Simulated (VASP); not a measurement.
All values below come from PBE GGA, VASP's PBE PAW potentials (set 64) (plane waves; VASP).

VASP ran on this input.

### INCAR
```
# general
SYSTEM   =  Si on CoSi2
PREC     =  Normal
ENCUT    =  350
LREAL    =  Auto
LASPH    =  .TRUE.
SYMPREC  =  1E-4

# electronic loop
EDIFF    =  1E-5
NELM     =  100
NELMIN   =  4
ALGO     =  Normal
LMAXMIX  =  4

# smearing
ISMEAR   =  1
SIGMA    =  0.1

# functional
GGA      =  PE

# spin
ISPIN    =  2
MAGMOM   =  0.0 0.0 0.0 0.0 0.0 0.0 0.0 0.0 0.0 0.0 0.0 0.0 1.7 1.7 1.7

# ions
IBRION   =  2
NSW      =  70
ISIF     =  2
EDIFFG   =  -0.03

# output
LWAVE    =  .TRUE.
LCHARG   =  .FALSE.
LORBIT   =  10

# other
LDIPOL   =  .TRUE.
IDIPOL   =  3
DIPOL    =  0.5 0.5 0.5
```

### KPOINTS
```
Automatic mesh
0
Gamma
7 7 1
0 0 0
```

### POSCAR
```
Si on CoSi2
1
    3.8402970000     0.0000000000     0.0000000000
   -1.9201480000     3.3257950000     0.0000000000
    0.0000000000     0.0000000000    31.9915700000
Si Co
12 3
Direct
  0.3333330000   0.6666670000   0.2344370000
  0.6666670000   0.3333330000   0.3311680000
  0.0000000000   0.0000000000   0.2828030000
  0.0000000000   0.0000000000   0.4279000000
  0.3333330000   0.6666670000   0.3795340000
  0.6666670000   0.3333330000   0.4762660000
  0.6666670000   0.3333330000   0.5695370000
  0.0000000000   0.0000000000   0.5450340000
  0.3333330000   0.6666670000   0.6675500000
  0.6666670000   0.3333330000   0.6430470000
  0.0000000000   0.0000000000   0.7655630000
  0.3333330000   0.6666670000   0.7410600000
  0.6666670000   0.3333330000   0.2586200000
  0.0000000000   0.0000000000   0.3553510000
  0.3333330000   0.6666670000   0.4520830000
```

POTCAR, in this order: Si Co (PBE.64 set). Program: vasp_std.

Output of the run:

File OSZICAR:
```
...
DAV:  19    -0.863947573822E+02   -0.47775E-04   -0.11275E-06  1000   0.432E-03    0.178E-03
DAV:  20    -0.863947894234E+02   -0.32041E-04   -0.53393E-07   920   0.303E-03    0.153E-03
DAV:  21    -0.863948375843E+02   -0.48161E-04   -0.11843E-06  1032   0.277E-03    0.120E-03
DAV:  22    -0.863948528442E+02   -0.15260E-04   -0.80696E-07   992   0.259E-03    0.101E-03
DAV:  23    -0.863948532467E+02   -0.40252E-06   -0.13689E-07   808   0.159E-03
  21 F= -.86394853E+02 E0= -.86396409E+02  d E =-.400693E-02  mag=     0.3827
       N       E                     dE             d eps       ncg     rms          rms(c)
DAV:   1    -0.863857018474E+02    0.91510E-02   -0.61776E+00  1536   0.966E+00    0.480E-01
DAV:   2    -0.864124676025E+02   -0.26766E-01   -0.25452E-01  2200   0.480E+00    0.124E+00
DAV:   3    -0.864008876259E+02    0.11580E-01   -0.18087E-01  2320   0.508E+00    0.512E-01
DAV:   4    -0.864382951872E+02   -0.37408E-01   -0.37576E-01  2792   0.377E+00    0.911E-01
DAV:   5    -0.863968695137E+02    0.41426E-01   -0.17242E-01  2656   0.290E+00    0.268E-01
DAV:   6    -0.863967202616E+02    0.14925E-03   -0.12020E-02  2560   0.104E+00    0.245E-01
DAV:   7    -0.863979241034E+02   -0.12038E-02   -0.10960E-02  2488   0.142E+00    0.309E-01
DAV:   8    -0.863955725319E+02    0.23516E-02   -0.13733E-02  2456   0.109E+00    0.100E-01
DAV:   9    -0.863955548085E+02    0.17723E-04   -0.10051E-03  2024   0.164E-01    0.666E-02
DAV:  10    -0.863955110155E+02    0.43793E-04   -0.54180E-04  2248   0.186E-01    0.277E-02
DAV:  11    -0.863955525540E+02   -0.41538E-04   -0.91857E-05  1624   0.666E-02    0.272E-02
DAV:  12    -0.863955888150E+02   -0.36261E-04   -0.29794E-05  1400   0.533E-02    0.121E-02
DAV:  13    -0.863956255907E+02   -0.36776E-04   -0.76100E-06  1104   0.235E-02    0.728E-03
DAV:  14    -0.863956836439E+02   -0.58053E-04   -0.55460E-06  1152   0.119E-02    0.640E-03
DAV:  15    -0.863958003406E+02   -0.11670E-03   -0.67728E-06  1224   0.913E-03    0.566E-03
DAV:  16    -0.863958856211E+02   -0.85281E-04   -0.38382E-06  1136   0.594E-03    0.511E-03
DAV:  17    -0.863960039405E+02   -0.11832E-03   -0.51742E-06  1144   0.573E-03    0.422E-03
DAV:  18    -0.863961746519E+02   -0.17071E-03   -0.12167E-05  1256   0.764E-03    0.255E-03
DAV:  19    -0.863962496174E+02   -0.74965E-04   -0.29680E-06  1048   0.499E-03    0.205E-03
DAV:  20    -0.863962879909E+02   -0.38374E-04   -0.10280E-06   960   0.435E-03    0.163E-03
DAV:  21    -0.863963218354E+02   -0.33844E-04   -0.66273E-07   936   0.280E-03    0.135E-03
DAV:  22    -0.863963517974E+02   -0.29962E-04   -0.72166E-07  1024   0.258E-03    0.116E-03
DAV:  23    -0.863963622723E+02   -0.10475E-04   -0.29740E-07   864   0.195E-03    0.919E-04
DAV:  24    -0.863963673304E+02   -0.50581E-05   -0.31362E-07   936   0.169E-03
  22 F= -.86396367E+02 E0= -.86398077E+02  d E =-.552101E-02  mag=     0.3750
       N       E                     dE             d eps       ncg     rms          rms(c)
DAV:   1    -0.863965005518E+02   -0.13828E-03   -0.30805E-01  1536   0.216E+00    0.129E-01
DAV:   2    -0.863990487617E+02   -0.25482E-02   -0.21707E-02  2240   0.133E+00    0.373E-01
DAV:   3    -0.863982212928E+02    0.82747E-03   -0.28886E-02  2368   0.112E+00    0.179E-01
DAV:   4    -0.863985877834E+02   -0.36649E-03   -0.24147E-02  2656   0.110E+00    0.220E-01
DAV:   5    -0.863972660669E+02    0.13217E-02   -0.95114E-03  2752   0.818E-01    0.649E-02
DAV:   6    -0.863972208816E+02    0.45185E-04   -0.16758E-03  2416   0.374E-01    0.696E-02
DAV:   7    -0.863972978860E+02   -0.77004E-04   -0.63883E-04  2512   0.333E-01    0.724E-02
DAV:   8    -0.863971077898E+02    0.19010E-03   -0.86427E-04  2456   0.271E-01    0.158E-02
DAV:   9    -0.863970974632E+02    0.10327E-04   -0.11375E-04  1648   0.511E-02    0.123E-02
DAV:  10    -0.863970827793E+02    0.14684E-04   -0.50075E-05  1184   0.317E-02    0.507E-03
DAV:  11    -0.863970778591E+02    0.49201E-05   -0.73551E-06   984   0.163E-02
  23 F= -.86397078E+02 E0= -.86398745E+02  d E =-.710529E-03  mag=     0.3745
       N       E                     dE             d eps       ncg     rms          rms(c)
DAV:   1    -0.863970031556E+02    0.79624E-04   -0.78449E-02  1536   0.109E+00    0.657E-02
DAV:   2    -0.863975974803E+02   -0.59432E-03   -0.52031E-03  2240   0.695E-01    0.192E-01
DAV:   3    -0.863973100623E+02    0.28742E-03   -0.53770E-03  2376   0.593E-01    0.682E-02
DAV:   4    -0.863977509102E+02   -0.44085E-03   -0.59718E-03  2688   0.533E-01    0.135E-01
DAV:   5    -0.863971727458E+02    0.57816E-03   -0.33843E-03  2456   0.475E-01    0.327E-02
DAV:   6    -0.863971636541E+02    0.90918E-05   -0.37263E-04  2256   0.191E-01    0.373E-02
DAV:   7    -0.863971810769E+02   -0.17423E-04   -0.15676E-04  1960   0.168E-01    0.337E-02
DAV:   8    -0.863971321072E+02    0.48970E-04   -0.20931E-04  1744   0.133E-01    0.885E-03
DAV:   9    -0.863971322576E+02   -0.15049E-06   -0.28409E-05  1176   0.358E-02
  24 F= -.86397132E+02 E0= -.86398784E+02  d E =-.764927E-03  mag=     0.3739
       N       E                     dE             d eps       ncg     rms          rms(c)
DAV:   1    -0.863974330021E+02   -0.30089E-03   -0.21609E-02  1536   0.571E-01    0.295E-02
DAV:   2    -0.863975495851E+02   -0.11658E-03   -0.97642E-04  2392   0.268E-01    0.765E-02
DAV:   3    -0.863975319679E+02    0.17617E-04   -0.12272E-03  2328   0.249E-01    0.396E-02
DAV:   4    -0.863975570884E+02   -0.25120E-04   -0.11800E-03  1888   0.251E-01    0.538E-02
DAV:   5    -0.863974905472E+02    0.66541E-04   -0.34325E-04  1840   0.188E-01    0.205E-02
DAV:   6    -0.863974960758E+02   -0.55286E-05   -0.59835E-05  1608   0.104E-01
  25 F= -.86397496E+02 E0= -.86399113E+02  d E =-.363818E-03  mag=     0.3734
       N       E                     dE             d eps       ncg     rms          rms(c)
DAV:   1    -0.863975455562E+02   -0.55009E-04   -0.17058E-01  1536   0.161E+00    0.819E-02
DAV:   2    -0.863981075510E+02   -0.56199E-03   -0.52335E-03  2376   0.656E-01    0.171E-01
DAV:   3    -0.863979579837E+02    0.14957E-03   -0.41773E-03  2360   0.649E-01    0.820E-02
DAV:   4    -0.863993614187E+02   -0.14034E-02   -0.12712E-02  2576   0.605E-01    0.195E-01
DAV:   5    -0.863978682547E+02    0.14932E-02   -0.80840E-03  2544   0.669E-01    0.555E-02
DAV:   6    -0.863978748411E+02   -0.65864E-05   -0.48749E-04  2176   0.282E-01    0.493E-02
DAV:   7    -0.863978948775E+02   -0.20036E-04   -0.18595E-04  2208   0.171E-01    0.155E-02
DAV:   8    -0.863979056326E+02   -0.10755E-04   -0.12835E-04  1344   0.582E-02    0.845E-03
DAV:   9    -0.863979112460E+02   -0.56134E-05   -0.36878E-05  1200   0.307E-02
  26 F= -.86397911E+02 E0= -.86399358E+02  d E =-.778988E-03  mag=     0.3727
       N       E                     dE             d eps       ncg     rms          rms(c)
DAV:   1    -0.863979368071E+02   -0.31175E-04   -0.95932E-03  1536   0.380E-01    0.197E-02
DAV:   2    -0.863980136064E+02   -0.76799E-04   -0.49556E-04  2392   0.252E-01    0.659E-02
DAV:   3    -0.863980001265E+02    0.13480E-04   -0.76616E-04  2336   0.288E-01    0.370E-02
DAV:   4    -0.863979673508E+02    0.32776E-04   -0.52462E-04  1544   0.131E-01    0.217E-02
DAV:   5    -0.863979596320E+02    0.77189E-05   -0.12160E-04  1336   0.784E-02    0.146E-02
DAV:   6    -0.863979592436E+02    0.38835E-06   -0.28693E-05  1192   0.776E-02
  27 F= -.86397959E+02 E0= -.86399438E+02  d E =-.826986E-03  mag=     0.3725
       N       E                     dE             d eps       ncg     rms          rms(c)
DAV:   1    -0.863980863403E+02   -0.12671E-03   -0.26620E-02  1536   0.623E-01    0.268E-02
DAV:   2    -0.863986481306E+02   -0.56179E-03   -0.32877E-03  2368   0.377E-01    0.122E-01
DAV:   3    -0.863981103200E+02    0.53781E-03   -0.30875E-03  2368   0.396E-01    0.274E-02
DAV:   4    -0.863981222083E+02   -0.11888E-04   -0.19011E-04  2128   0.170E-01    0.332E-02
DAV:   5    -0.863981169196E+02    0.52887E-05   -0.83280E-05  1832   0.124E-01
  28 F= -.86398117E+02 E0= -.86399608E+02  d E =-.157676E-03  mag=     0.3722
```

**OUTCAR**
```
------------------------ aborting loop because EDIFF is reached ----------------------------------------
  FORCE on cell =-STRESS in cart. coord.  units (eV):
  Direction    XX          YY          ZZ          XY          YZ          ZX
  --------------------------------------------------------------------------------------
  Total       -4.7086255     -4.7086262     -0.2644008     -0.0000007      0.0000000     -0.0000000
  in kB      -18.4632816    -18.4632843     -1.0367582     -0.0000028      0.0000000     -0.0000000
  external PRESSURE =     -12.6544414 kB  Pullay stress =       0.0000000 kB
  volume of cell :      408.60
      direct lattice vectors                 reciprocal lattice vectors
     3.840297000  0.000000000  0.000000000     0.260396527  0.150339955  0.000000000
    -1.920148000  3.325795000  0.000000000     0.000000000  0.300679988  0.000000000
     0.000000000  0.000000000 31.991570000     0.000000000  0.000000000  0.031258235
 POSITION                                       TOTAL-FORCE (eV/Angst)
 -----------------------------------------------------------------------------------
     -0.00000      2.21720      7.70650         0.000000      0.000000      0.004141
      1.92015      1.10860     10.64344         0.000000     -0.000000      0.009350
     -0.00000      0.00000      9.13497         0.000000     -0.000000     -0.005417
      0.00000      0.00000     13.73581         0.000000     -0.000000      0.006955
     -0.00000      2.21720     12.22428         0.000000      0.000000     -0.020376
      1.92015      1.10860     15.14874        -0.000000     -0.000000     -0.013651
      1.92015      1.10860     18.10851        -0.000000     -0.000000      0.003952
      0.00000      0.00000     17.22116        -0.000000     -0.000000      0.005920
     -0.00000      2.21720     21.27399         0.000000     -0.000000     -0.005059
      1.92015      1.10860     20.50142         0.000000     -0.000000     -0.001873
      0.00000      0.00000     24.35357         0.000000     -0.000000      0.003011
     -0.00000      2.21720     23.67467         0.000000     -0.000000     -0.004952
      1.92015      1.10860      8.34491        -0.000000     -0.000000      0.022640
      0.00000      0.00000     11.45662         0.000000     -0.000000      0.003591
     -0.00000      2.21720     14.56981        -0.000000      0.000000     -0.008231
 -----------------------------------------------------------------------------------
    total drift:                               -0.000017      0.000019      0.023262
  FREE ENERGIE OF THE ION-ELECTRON SYSTEM (eV)
  ---------------------------------------------------
  free  energy   TOTEN  =       -86.3981169196 eV

  energy  without entropy=      -86.4025901534  energy(sigma->0) =      -86.39960800

 total charge

# of ion       s       p       d       tot
------------------------------------------
    1        0.809   0.791   0.000   1.600
    2        0.720   0.847   0.000   1.566
    3        0.720   0.861   0.000   1.581
    4        0.724   0.863   0.000   1.587
    5        0.721   0.844   0.000   1.565
    6        0.767   0.820   0.000   1.587
    7        0.772   0.876   0.000   1.648
    8        0.782   0.813   0.000   1.595
    9        0.766   0.909   0.000   1.675
   10        0.764   0.924   0.000   1.688
   11        0.791   0.881   0.000   1.673
   12        0.754   0.930   0.000   1.685
   13        0.515   0.609   7.524   8.648
   14        0.526   0.714   7.534   8.773
   15        0.514   0.608   7.531   8.653
--------------------------------------------------
tot         10.645  12.290  22.589  45.523

 magnetization (x)

# of ion       s       p       d       tot
------------------------------------------
    1        0.000  -0.000   0.000  -0.000
    2        0.000   0.000   0.000   0.001
    3        0.000   0.000   0.000   0.000
    4       -0.001  -0.000   0.000  -0.001
    5       -0.000   0.000   0.000  -0.000
    6        0.000  -0.003   0.000  -0.003
    7       -0.001  -0.001   0.000  -0.002
    8       -0.004  -0.013   0.000  -0.017
    9        0.006   0.019   0.000   0.025
   10       -0.001   0.005   0.000   0.004
   11        0.018   0.117   0.000   0.134
   12        0.000   0.001   0.000   0.001
   13       -0.000   0.000   0.003   0.003
   14        0.000   0.000   0.003   0.004
   15       -0.001  -0.002  -0.063  -0.066
--------------------------------------------------
tot          0.018   0.122  -0.057   0.082

 reached required accuracy - stopping structural energy minimisation
```
(Selected blocks of OUTCAR.)

File CONTCAR:
```
Si on CoSi2
   1.00000000000000
     3.8402970000000001    0.0000000000000000    0.0000000000000000
    -1.9201480000000000    3.3257949999999998    0.0000000000000000
     0.0000000000000000    0.0000000000000000   31.9915699999999994
  Si              Co
    12     3
Direct
     0.3333330000000032    0.6666669999999968    0.2408914425522647
     0.6666669999999968    0.3333330000000032    0.3326950624794742
     0.0000000000000000    0.0000000000000000    0.2855430602634407
     0.0000000000000000    0.0000000000000000    0.4293570903574016
     0.3333330000000032    0.6666669999999968    0.3821095512148374
     0.6666669999999968    0.3333330000000032    0.4735227214714403
     0.6666669999999968    0.3333330000000032    0.5660400779259861
     0.0000000000000000    0.0000000000000000    0.5383029727878162
     0.3333330000000032    0.6666669999999968    0.6649874270827775
     0.6666669999999968    0.3333330000000032    0.6408380843075562
     0.0000000000000000    0.0000000000000000    0.7612495473553892
     0.3333330000000032    0.6666669999999968    0.7400284732530197
     0.6666669999999968    0.3333330000000032    0.2608472679639592
     0.0000000000000000    0.0000000000000000    0.3581137921305747
     0.3333330000000032    0.6666669999999968    0.4554264288540621
```

The cell is a slab of CoSi2 and Si with vacuum above and below and bare, unpassivated surfaces. Both share silicon's in-plane lattice, which was held fixed and stretches the CoSi2. Symmetry let the atoms move only along z, so the sideways registry of the two materials is the one set at the start, not an optimised interface. The largest site moment (0.134 μB) is on the outermost Si atom of the bare silicon surface, but most of the cell's 0.372 μB lies outside the atomic spheres, whose moments sum to only 0.082 μB.
